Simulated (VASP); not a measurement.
Given:

```
LiCl
1.0
    0.00000     2.53089     2.53089
    2.53089     0.00000     2.53089
    2.53089     2.53089     0.00000
Li Cl
1 1
Cartesian
  0.00000   0.00000   0.00000
  2.53089   2.53089   2.53089
```

All values below come from PBEsol GGA, VASP's PBE PAW potentials (set 64) (plane waves; VASP). Settings: 600 eV cut-off, 8×8×8 Γ-centred mesh, Gaussian smearing of 0.050 eV, potentials Li_sv Cl.

Stress in GPa, positive for a compressed cell; the cube axes lie along x, y and z, and the ions stay on their sites.

```json
[
 {"strain": "none", "σxx": "-0.01", "σyy": "-0.01", "σzz": "-0.01"},
 {"strain": "εzz = -0.5 %", "σxx": "0.09", "σyy": "0.09", "σzz": "0.32"},
 {"strain": "εxx = -1.5 %, εzz = -1.5 %", "σxx": "1.40", "σyy": "0.63", "σzz": "1.40"},
 {"strain": "εyy = +1.0 %, εzz = +1.0 %", "σxx": "-0.42", "σyy": "-0.81", "σzz": "-0.81"}
]
```

Task: Fit C11 and C12 to these rows, and predict the stress for εzz = -3.0 %.

Result: Least squares on Δσ_i = −C11 ε_i − C12 (ε_j + ε_k) over all components shown gives C11 = 69 GPa and C12 = 21 GPa, and so σxx, σyy, σzz = 0.62, 0.62, 2.05 GPa. The run gave 0.66, 0.66, 2.31 GPa; the difference holds the non-linear terms and numerical noise.

Left out are shears, moved atoms, failed runs and, from the fit, strains over 2.5 %.

The compound is LiCl in the rock salt structure.
